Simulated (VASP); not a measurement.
**From an unnamed-code input to VASP: LuSb (strained zincblende)**

Unnamed-code input

```yaml
crystal:
  lattice:
    - [-0.0950869875, 3.4020389083, 3.4020389083]
    - [3.4020389083, -0.0950869875, 3.4020389083]
    - [3.3069519208, 3.3069519208, 0.0]
  atoms:
    - { symbol: Lu, position: [-0.0060440984, -0.0060440984, 0.0060440984] }
    - { symbol: Sb, position: [0.2560440984, 0.2560440984, 0.2439559016] }
kpoints:
  mp_grid: { grid: [6, 6, 6] }
  band_path:
    path:
      - [0.0, 0.0, 0.0]
      - [-0.5, -0.5, 0.0]
      - [-0.375, -0.375, 0.25]
      - [-0.375, 0.0, 0.375]
      - [0.0, 0.0, 0.5]
      - [-0.5, -0.25, 0.25]
    npoints: 1
hamiltonian:
  xc: pbe
scf:
  occupations: { method: fermi_dirac, width: 0.02 }
  n_extra_bands: 4
output:
  forces: true
  stress: true
  eigenvalues: true
```

Question: Write VASP inputs for this cell and level of theory.

Answer: 

INCAR

```
LCHARG = .FALSE.
LREAL = .FALSE.
ISIF = 2
NELM = 120
IBRION = -1
NBANDS = 14
ENCUT = 520
LASPH = .TRUE.
GGA = PE
ISMEAR = -1
EDIFF = 1E-7
NSW = 0
PREC = Accurate
SIGMA = 0.02
LWAVE = .FALSE.
```

KPOINTS

```
KPOINTS created by Atomic Simulation Environment
0
Gamma
6 6 6
0 0 0
```

KPOINTS_OPT

```
special points
6
Reciprocal
0.0000000000 0.0000000000 0.0000000000 1
-0.5000000000 -0.5000000000 0.0000000000 1
-0.3750000000 -0.3750000000 0.2500000000 1
-0.3750000000 0.0000000000 0.3750000000 1
0.0000000000 0.0000000000 0.5000000000 1
-0.5000000000 -0.2500000000 0.2500000000 1
```

POSCAR

```
Lu Sb
 1.0000000000000000
    -0.0950869875000000    3.4020389083000002    3.4020389083000002
     3.4020389083000002   -0.0950869875000000    3.4020389083000002
     3.3069519208000000    3.3069519208000000    0.0000000000000000
 Lu  Sb
   1   1
Cartesian
 -0.0000000000000000 -0.0000000000000000 -0.0411245156526698
  1.6534759604000004  1.6534759604000004  1.7421439698026699
```

VASP ran with the recommended PBE PAW datasets (14 valence electrons in the cell). Other inputs would serve too.

|  | unnamed code | VASP |
| --- | --- | --- |
| gap between bands v and c | 1.34 eV | 1.33 eV |
| least direct gap | 1.34 eV | 1.33 eV |
| pressure | 0.6 GPa | 0.6 GPa |
| largest force | 0.02 eV/Å | 0.02 eV/Å |

Each program uses its own PAW datasets. VASP's cell holds 14 valence electrons and the unnamed code's 40. The unnamed code's stress includes a Pulay correction; VASP's doesn't.

Cost: the PBE single point behind this (2 atoms in its input) took 94 s on one MPI rank of Intel Xeon Platinum 8488C. Launch command: `mpirun -np 1 vasp_std`. The host was shared, so the time is rough.
